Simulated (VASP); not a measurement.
Here is the system:

```
CeO2
1.0
    0.00000     2.69865     2.69865
    2.69865     0.00000     2.69865
    2.69865     2.69865     0.00000
Ce O
1 2
Direct
  0.00000   0.00000   0.00000
  0.25000   0.25000   0.25000
  0.75000   0.75000   0.75000
```

Level of theory: PBEsol GGA, VASP's PBE PAW potentials (set 64) (plane waves; VASP). Numerical set-up: 600 eV cut-off, 10×10×10 Γ-centred mesh, Gaussian smearing of 0.050 eV, potentials Ce O.

Each row applies one change to this cell, which was relaxed at other settings and keeps the small stress of the first row; at a fixed cut-off the stress holds a Pulay part, so it need not integrate to ΔE exactly. Stress is in GPa, positive when the cell is compressed; gaps are those on the k-mesh, and 0.00 means metallic.

| change | ΔE (meV/atom) | σxx | σyy | σzz | largest shear component, with its sign (GPa) | largest force (eV/Å) | gap (eV) |
|---|---|---|---|---|---|---|---|
| none | 0.0 | 0.00 | 0.00 | 0.00 | 0.00 | 0.000 | 1.99 |
| uniaxial strain of +0.5 % along z | 0.2 | -0.54 | -0.54 | -1.77 | 0.00 | 0.000 | 1.98 |
| uniaxial strain of -0.5 % along z | 0.5 | 0.57 | 0.57 | 1.82 | 0.00 | 0.000 | 2.00 |
| uniaxial strain of +1.0 % along z | 1.2 | -1.06 | -1.06 | -3.50 | 0.00 | 0.000 | 1.96 |
| uniaxial strain of -1.0 % along z | 1.8 | 1.14 | 1.14 | 3.66 | 0.00 | 0.000 | 2.01 |
| uniaxial strain of +1.5 % along z | 2.8 | -1.56 | -1.56 | -5.20 | 0.00 | 0.000 | 1.94 |
| uniaxial strain of -1.5 % along z | 3.8 | 1.75 | 1.75 | 5.55 | 0.00 | 0.000 | 2.02 |
| uniaxial strain of +2.0 % along z | 5.2 | -2.04 | -2.04 | -6.87 | 0.00 | 0.000 | 1.92 |
| uniaxial strain of -2.0 % along z | 6.6 | 2.37 | 2.37 | 7.47 | 0.00 | 0.000 | 2.03 |
| uniaxial strain of +2.5 % along z | 8.2 | -2.50 | -2.50 | -8.50 | 0.00 | 0.000 | 1.90 |
| uniaxial strain of -2.5 % along z | 10.2 | 3.03 | 3.03 | 9.44 | 0.00 | 0.000 | 2.04 |
| uniaxial strain of +3.0 % along z | 11.8 | -2.95 | -2.95 | -10.10 | 0.00 | 0.000 | 1.87 |
| uniaxial strain of -3.0 % along z | 14.6 | 3.70 | 3.70 | 11.45 | 0.00 | 0.000 | 2.04 |

Failed runs are left out, and for metals the shear rows, which the mesh's noise covers.

The compound is CeO2 in the fluorite structure. The run is not spin-polarised, so no magnetic state was tried.
